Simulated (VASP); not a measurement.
All values below come from PBE GGA, VASP's PBE PAW potentials (set 64) (plane waves; VASP).

VASP ran on this input.

KPOINTS:
```
Automatic mesh
0
Gamma
6 6 3
0 0 0
```

File POSCAR:
```
PtS2
1
    3.5487400000     0.0000000000     0.0000000000
   -1.7743700000     3.0732990000     0.0000000000
    0.0000000000     0.0000000000     5.5970700000
Pt S
1 2
Direct
 -0.0011200000  -0.0048350000  -0.0051440000
  0.6740620000   0.3415150000   0.7856400000
  0.3270580000   0.6633200000   0.2195040000
```

INCAR:
```
SYSTEM = PtS2
PREC = Accurate
ENCUT = 300
EDIFF = 1E-6
NELM = 100
ALGO = Normal
LREAL = .FALSE.
LASPH = .TRUE.
ISMEAR = 0
SIGMA = 0.01
GGA = PE
LMAXMIX = 6
LWAVE = .FALSE.
LCHARG = .FALSE.
ISIF = 2
```

POTCAR, in this order: Pt S (PBE.64 set). Program: vasp_std.

The resulting files:

OSZICAR:
```
       N       E                     dE             d eps       ncg     rms          rms(c)
DAV:   1     0.766317894765E+02    0.76632E+02   -0.75943E+03  1800   0.807E+02
DAV:   2    -0.135954012977E+02   -0.90227E+02   -0.87934E+02  2184   0.193E+02
DAV:   3    -0.167446418056E+02   -0.31492E+01   -0.31385E+01  2170   0.409E+01
DAV:   4    -0.167793785176E+02   -0.34737E-01   -0.34732E-01  2164   0.448E+00
DAV:   5    -0.167801245198E+02   -0.74600E-03   -0.74598E-03  2247   0.618E-01    0.185E+01
DAV:   6    -0.156399643649E+02    0.11402E+01   -0.78878E+00  1701   0.292E+01    0.121E+01
DAV:   7    -0.154262052707E+02    0.21376E+00   -0.14165E+00  1694   0.129E+01    0.586E+00
DAV:   8    -0.154101212147E+02    0.16084E-01   -0.87879E-02  2016   0.216E+00    0.127E+00
DAV:   9    -0.154050599096E+02    0.50613E-02   -0.15798E-02  2121   0.144E+00    0.242E-01
DAV:  10    -0.154053304644E+02   -0.27055E-03   -0.18800E-03  2219   0.311E-01    0.123E-01
DAV:  11    -0.154054304903E+02   -0.10003E-03   -0.98282E-05  2109   0.719E-02    0.570E-02
DAV:  12    -0.154054447886E+02   -0.14298E-04   -0.14910E-05  2233   0.291E-02    0.154E-02
DAV:  13    -0.154054470899E+02   -0.23013E-05   -0.32198E-06  2132   0.129E-02    0.525E-03
DAV:  14    -0.154054475251E+02   -0.43520E-06   -0.38621E-07  1624   0.464E-03
   1 F= -.15405448E+02 E0= -.15405448E+02  d E =-.103240E-12
```

**OUTCAR**
```
------------------------ aborting loop because EDIFF is reached ----------------------------------------
  FORCE on cell =-STRESS in cart. coord.  units (eV):
  Direction    XX          YY          ZZ          XY          YZ          ZX
  --------------------------------------------------------------------------------------
  Total        0.9974441      1.5614292      0.8644459     -0.1809963      0.4918757      0.3373604
  in kB       26.1793832     40.9819993     22.6886508     -4.7505135     12.9099990      8.8545184
  external PRESSURE =      29.9500111 kB  Pullay stress =       0.0000000 kB
  volume of cell :       61.04
      direct lattice vectors                 reciprocal lattice vectors
     3.548740000  0.000000000  0.000000000     0.281790157  0.162691622  0.000000000
    -1.774370000  3.073299000  0.000000000     0.000000000  0.325383245  0.000000000
     0.000000000  0.000000000  5.597070000     0.000000000  0.000000000  0.178664909
 POSITION                                       TOTAL-FORCE (eV/Angst)
 -----------------------------------------------------------------------------------
      1.77897      3.05844      5.56828        -0.105035      0.444436      0.829332
      1.78610      1.04958      4.39728        -0.087920     -0.436316     -0.724054
     -0.01633      2.03858      1.22858         0.192954     -0.008120     -0.105278
 -----------------------------------------------------------------------------------
    total drift:                               -0.000077      0.000010     -0.000191
  FREE ENERGIE OF THE ION-ELECTRON SYSTEM (eV)
  ---------------------------------------------------
  free  energy   TOTEN  =       -15.4054475251 eV

  energy  without entropy=      -15.4054475251  energy(sigma->0) =      -15.40544753
```
(Selected blocks of OUTCAR.)

At this cut-off the stress carries a Pulay error, which pulls relaxed volumes low.

The structure comes from a computed database's PtS2 entry; how it stands against other phases isn't given here. The cell was not relaxed at this level, atoms are displaced from their ideal sites.
